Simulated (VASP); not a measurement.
# K2TeCl6 (Fm-3m) in VASP: single point with r2SCAN

Aim: the single point of K2TeCl6 with r2SCAN.

Program: VASP 6.6.1. These are calculated values, not measurements. Logs are shortened: lines on timing, memory, paths and dates and some standing lists are left out, and cuts for length are marked.

## (1) The cell of the first run

It takes space group Fm-3m (No. 225, cubic). The conventional cell has a = 10.509 Å, b = 10.509 Å, c = 10.509 Å, α = 90.00°, β = 90.00°, γ = 90.00°. Within 4.9 Å of K (site symmetry -43m) lie 12 Cl at 3.72 Å and 4 Te at 4.55 Å. Te (site symmetry m-3m) has 6 Cl at 2.59 Å within 3.4 Å. Cl (site symmetry 4mm) has 1 Te at 2.59 Å within 3.4 Å.

## (2) Single point, r2SCAN

File POSCAR:

```
K2TeCl6
1.0
    0.0000000000      5.2543030000      5.2543030000
    5.2543030000      0.0000000000      5.2543030000
    5.2543030000      5.2543030000      0.0000000000
K Te Cl
2 1 6
Direct
    0.2500000000      0.2500000000      0.2500000000
    0.7500000000      0.7500000000      0.7500000000
    0.0000000000      0.0000000000      0.0000000000
    0.7532000000      0.2468000000      0.2468000000
    0.2468000000      0.7532000000      0.2468000000
    0.2468000000      0.7532000000      0.7532000000
    0.7532000000      0.2468000000      0.7532000000
    0.2468000000      0.2468000000      0.7532000000
    0.7532000000      0.7532000000      0.2468000000
```

File INCAR.step1:

```
PREC = Accurate ; ENCUT = 520
ISMEAR = -1 ; SIGMA = 0.0191
LREAL = F ; LASPH = T
NELM = 100 ; NBANDS = 43
GGA = PE ; ALGO = Normal
EDIFF = 1E-4 ; LWAVE = T
LCHARG = F
```

File INCAR.step2:

```
PREC = Accurate ; ENCUT = 520
EDIFF = 1E-6 ; ISMEAR = -1
SIGMA = 0.0191 ; LREAL = F
LASPH = T ; NELM = 100
ALGO = Normal ; ISIF = 2
LWAVE = F ; LCHARG = F
METAGGA = R2SCAN ; LMIXTAU = T
NBANDS = 43 ; ISTART = 1
```

File KPOINTS:

```
regular mesh
0
Gamma
  4 4 4
```

Potentials or basis: VASP PAW PBE potentials, release 64 (K_sv, Te, Cl).

Command:

```
cat potpaw_PBE.64/K_sv/POTCAR potpaw_PBE.64/Te/POTCAR potpaw_PBE.64/Cl/POTCAR > POTCAR
cp INCAR.step1 INCAR
mpirun -np 1 vasp_std > vasp.out
cp INCAR.step2 INCAR
mpirun -np 1 vasp_std > vasp.out
```

OUTCAR:

```text
PREC = Accurate
   ENCUT = 520
   EDIFF = 1E-6
   ISMEAR = -1
   LREAL = F
   LASPH = T
   NELM = 100
   ISIF = 2
   METAGGA = R2SCAN
   ISTART = 1

 ion  position               nearest neighbor table
   1  0.250  0.250  0.250-
   2  0.750  0.750  0.750-
   3  0.000  0.000  0.000-   4 2.59   5 2.59   6 2.59   7 2.59   8 2.59   9 2.59
   4  0.753  0.247  0.247-   3 2.59
   5  0.247  0.753  0.247-   3 2.59
   6  0.247  0.753  0.753-   3 2.59
   7  0.753  0.247  0.753-   3 2.59
   8  0.247  0.247  0.753-   3 2.59
   9  0.753  0.753  0.247-   3 2.59

  LATTYP: Found a face centered cubic cell.
 ALAT       =    10.5086060000

  Lattice vectors:

 A1 = (   0.0000000000,   5.2543030000,   5.2543030000)
 A2 = (   5.2543030000,   0.0000000000,   5.2543030000)
 A3 = (   5.2543030000,   5.2543030000,   0.0000000000)

Analysis of symmetry for initial positions (statically):
=====================================================================
 Subroutine PRICEL returns:
 Original cell was already a primitive cell.

 Routine SETGRP: Setting up the symmetry group for a
 face centered cubic supercell.

 Subroutine GETGRP returns: Found 48 space group operations
 (whereof 48 operations were pure point group operations)
 out of a pool of 48 trial point group operations.

The static configuration has the point symmetry O_h .

Analysis of symmetry for dynamics (positions and initial velocities):
=====================================================================
 Subroutine PRICEL returns:
 Original cell was already a primitive cell.

 Routine SETGRP: Setting up the symmetry group for a
 face centered cubic supercell.

 Subroutine GETGRP returns: Found 48 space group operations
 (whereof 48 operations were pure point group operations)
 out of a pool of 48 trial point group operations.

The dynamic configuration has the point symmetry O_h .

 Subroutine INISYM returns: Found 48 space group operations
 (whereof 48 operations are pure point group operations),
 and found     1 'primitive' translations

----------------------------------------------------------------------------------------

                                     Primitive cell

  volume of cell :     290.1184

  direct lattice vectors                    reciprocal lattice vectors
     0.000000000  5.254303000  5.254303000    -0.095160100  0.095160100  0.095160100
     5.254303000  0.000000000  5.254303000     0.095160100 -0.095160100  0.095160100
     5.254303000  5.254303000  0.000000000     0.095160100  0.095160100 -0.095160100

  length of vectors
     7.430706563  7.430706563  7.430706563     0.164822128  0.164822128  0.164822128

  position of ions in fractional coordinates (direct lattice)
     0.250000000  0.250000000  0.250000000
     0.750000000  0.750000000  0.750000000
     0.000000000  0.000000000  0.000000000
     0.753200000  0.246800000  0.246800000
     0.246800000  0.753200000  0.246800000
     0.246800000  0.753200000  0.753200000
     0.753200000  0.246800000  0.753200000
     0.246800000  0.246800000  0.753200000
     0.753200000  0.753200000  0.246800000

  ion indices of the primitive-cell ions
   primitive index   ion index
                 1           1
                 2           2
                 3           3
                 4           4
                 5           5
                 6           6
                 7           7
                 8           8
                 9           9

----------------------------------------------------------------------------------------

 KPOINTS: regular mesh

Automatic generation of k-mesh.
 Grid dimensions read from file:
 generate k-points for:    4    4    4

 Generating k-lattice:

  Cartesian coordinates                     Fractional coordinates (reciprocal lattice)
    -0.023790025  0.023790025  0.023790025     0.250000000  0.000000000  0.000000000
     0.023790025 -0.023790025  0.023790025     0.000000000  0.250000000  0.000000000
     0.023790025  0.023790025 -0.023790025     0.000000000  0.000000000  0.250000000

  Length of vectors
     0.041205532  0.041205532  0.041205532

  Shift w.r.t. Gamma in fractional coordinates (k-lattice)
     0.000000000  0.000000000  0.000000000

 Subroutine IBZKPT returns following result:
 ===========================================

 Found      8 irreducible k-points:

 Following reciprocal coordinates:
            Coordinates               Weight
  0.000000  0.000000  0.000000      1.000000
  0.250000  0.000000  0.000000      8.000000
  0.500000  0.000000  0.000000      4.000000
  0.250000  0.250000  0.000000      6.000000
  0.500000  0.250000  0.000000     24.000000
 -0.250000  0.250000  0.000000     12.000000
  0.500000  0.500000  0.000000      3.000000
 -0.250000  0.500000  0.250000      6.000000
   k-points           NKPTS =      8   k-points in BZ     NKDIM =      8   number of bands    NBANDS=     43
   number of dos      NEDOS =    301   number of ions     NIONS =      9
   total plane-waves  NPLWV = 175616
   dimension x,y,z NGX =    56 NGY =   56 NGZ =   56
   dimension x,y,z NGXF=   112 NGYF=  112 NGZF=  112
   ions per type =               2   1   6
   NGX,Y,Z   is equivalent  to a cutoff of  12.53, 12.53, 12.53 a.u.
   NGXF,Y,Z  is equivalent  to a cutoff of  25.06, 25.06, 25.06 a.u.
 SYSTEM =  unknown system
   PREC   = accura    normal or accurate (medium, high low for compatibility)
   ISTART =      1    job   : 0-new  1-cont  2-samecut
   ICHARG =      0    charge: 1-file 2-atom 10-const
   ISPIN  =      1    spin polarized calculation?
   LNONCOLLINEAR =      F non collinear calculations
   LSORBIT =      F    spin-orbit coupling
   LASPH  =      T    aspherical Exc in radial PAW
   ENCUT  =  520.0 eV  38.22 Ry    6.18 a.u.  13.82 13.82 13.82*2*pi/ulx,y,z
   NELM   =    100;   NELMIN=  2; NELMDL=  0     # of ELM steps
   EDIFF  = 0.1E-05   stopping-criterion for ELM
   LREAL  =      F    real-space projection
   EDIFFG = 0.1E-04   stopping-criterion for IOM
   NSW    =      0    number of steps for IOM
   IBRION =     -1    ionic relax: 0-MD 1-quasi-New 2-CG
   NFREE  =      0    steps in history (QN), initial steepest desc. (CG)
   ISIF   =      2    stress and relaxation
   ISYM   =      2    0-nonsym 1-usesym 2-fastsym
   POTIM  = 0.5000    time-step for ionic-motion
   TEBEG  =    0.0;   TEEND  =   0.0 temperature during run
   PSTRESS=    0.0 pullay stress
   NELECT =      66.0000    total number of electrons
   NUPDOWN=      -1.0000    fix difference up-down
   EMIN   =  10.00;   EMAX   =-10.00  energy-range for DOS
   EFERMI =   0.00;   METHOD = LEGACY
   ISMEAR =    -1;   SIGMA  =   0.02  broadening in eV -4-tet -1-fermi 0-gaus
   EFERMI_NEDOS =   21; number of points for ismear=-14 and -15
   IALGO  =     38    algorithm
   IMIX   =      4    mixing-type and parameters
     AMIX     =   0.40;   BMIX     =  1.00
     AMIX_MAG =   1.60;   BMIX_MAG =  1.00
  volume/ion in A,a.u.               =      32.24       217.54
  Fermi-wavevector in a.u.,A,eV,Ry     =   0.999381  1.888556 13.588984  0.998762
  Thomas-Fermi vector in A             =   2.131667
   LORBIT       =      0    0 simple, 1 ext, 2 COOP (PROOUT), +10 PAW based schemes
   METAGGA = R2SCAN    functional components
   LHFCALC =     F    Hartree Fock is set to
   AEXX    =    0.0000 exact exchange contribution
   IVDW    =     0    specifies the selected vdW correction
   LEPSILON=     F    determine dielectric tensor
   LRPA    =     F    only Hartree local field effects (RPA)
 non-spin polarized calculation
  energy-cutoff  :      520.00
  volume of cell :      290.12
 maximum number of plane-waves:      7848
   NGX = 27   NGY = 27   NGZ = 27

 number of electron      66.0000006 magnetization

 Free energy of the ion-electron system (eV)
  ---------------------------------------------------
  ext. energy  EPLUGINS =         0.00000000
  ---------------------------------------------------
  free energy    TOTEN  =       -86.42087428 eV

  energy without entropy =      -86.42087428  energy(sigma->0) =      -86.42087428

 E-fermi :   0.0859     XC(G=0):  -7.9244

 val. band max:       -0.4486524579   @ k =  -0.2500   0.5000   0.2500
 cond. band min:       2.3264127588   @ k =   0.5000   0.0000   0.0000
 fundamental gap:      2.7750652167
 Fermi energy:         0.0859059061

 k-point     1 :       0.0000    0.0000    0.0000
  band No.  band energies     occupation
      1     -30.4895      2.00000
      2     -30.4888      2.00000
      3     -15.8824      2.00000
      4     -14.7932      2.00000
      5     -14.7932      2.00000
      6     -14.7932      2.00000
[... 35 lines left out ...]
     42       7.2110      0.00000
     43       7.2110      0.00000

 k-point     2 :       0.2500    0.0000    0.0000
  band No.  band energies     occupation
      1     -30.4894      2.00000
      2     -30.4889      2.00000
      3     -15.8523      2.00000
      4     -14.8580      2.00000
      5     -14.7722      2.00000
      6     -14.7722      2.00000
[... 35 lines left out ...]
     42       7.5089      0.00000
     43       7.5089      0.00000

 k-point     3 :       0.5000    0.0000    0.0000
  band No.  band energies     occupation
      1     -30.4891      2.00000
      2     -30.4891      2.00000
      3     -15.8185      2.00000
      4     -14.9250      2.00000
      5     -14.7453      2.00000
      6     -14.7453      2.00000
[... 183 lines left out ...]
      6     -14.8050      2.00000
[... 35 lines left out ...]
     42       8.1358      0.00000
     43       8.1552      0.00000

 k-point     8 :      -0.2500    0.5000    0.2500
  band No.  band energies     occupation
      1     -30.4891      2.00000
      2     -30.4891      2.00000
      3     -15.7983      2.00000
      4     -14.8486      2.00000
      5     -14.8078      2.00000
      6     -14.8078      2.00000
[... 35 lines left out ...]
     42       8.0008      0.00000
     43       8.2243      0.00000

------------------------ aborting loop because EDIFF is reached ----------------------------------------

  FORCE on cell =-STRESS in cart. coord.  units (eV):
  Direction    XX          YY          ZZ          XY          YZ          ZX
  --------------------------------------------------------------------------------------
  -------------------------------------------------------------------------------------
  Total       -3.7032036     -3.7032036     -3.7032036      0.0000000      0.0000000     -0.0000000
  in kB      -20.4509195    -20.4509195    -20.4509195      0.0000000      0.0000000     -0.0000000
  external PRESSURE =     -20.4509195 kB  Pullay stress =       0.0000000 kB

 VOLUME and BASIS-vectors are now :
 -----------------------------------------------------------------------------
  energy-cutoff  :      520.00
  volume of cell :      290.12
      direct lattice vectors                 reciprocal lattice vectors
     0.000000000  5.254303000  5.254303000    -0.095160100  0.095160100  0.095160100
     5.254303000  0.000000000  5.254303000     0.095160100 -0.095160100  0.095160100
     5.254303000  5.254303000  0.000000000     0.095160100  0.095160100 -0.095160100

 POSITION                                       TOTAL-FORCE (eV/Angst)
 -----------------------------------------------------------------------------------
      2.62715      2.62715      2.62715        -0.000000      0.000000      0.000000
      7.88145      7.88145      7.88145         0.000000      0.000000      0.000000
      0.00000      0.00000      0.00000         0.000000     -0.000000      0.000000
      2.59352      5.25430      5.25430        -0.381327     -0.000000      0.000000
      5.25430      2.59352      5.25430         0.000000     -0.381327      0.000000
      7.91508      5.25430      5.25430         0.381327     -0.000000      0.000000
      5.25430      7.91508      5.25430         0.000000      0.381327      0.000000
      5.25430      5.25430      2.59352         0.000000     -0.000000     -0.381327
      5.25430      5.25430      7.91508         0.000000     -0.000000      0.381327
 -----------------------------------------------------------------------------------
    total drift:                               -0.000000     -0.000000      0.000000

  FREE ENERGIE OF THE ION-ELECTRON SYSTEM (eV)
  ---------------------------------------------------
  free  energy   TOTEN  =       -86.4208742754 eV

  energy  without entropy=      -86.4208742754  energy(sigma->0) =      -86.42087428
```

Run time: 9.2 min. Hardware: 1 thread of Intel Xeon 8481C, shared host; peak memory 0.52 GiB.

Results:

| Property | Result |
| --- | --- |
| Free energy | -86.4209 eV |
| Pressure | -2.0 GPa |
| Largest force | 0.381 eV/Å |
| Band gap on the k mesh | 2.78 eV (least direct gap 2.97 eV) |

Forces in eV/Å, atoms in the order of the input:
```
K    0.000  0.000  0.000
K    0.000  0.000  0.000
Te   0.000  0.000  0.000
Cl  -0.381  0.000  0.000
Cl   0.000 -0.381  0.000
Cl   0.381  0.000  0.000
Cl   0.000  0.381  0.000
Cl   0.000  0.000 -0.381
Cl   0.000  0.000  0.381
```

Caveat: the PAW data sets were made with another functional, which shifts forces and pressure a little; spin-orbit coupling is left out, which moves the levels of the heavy elements.
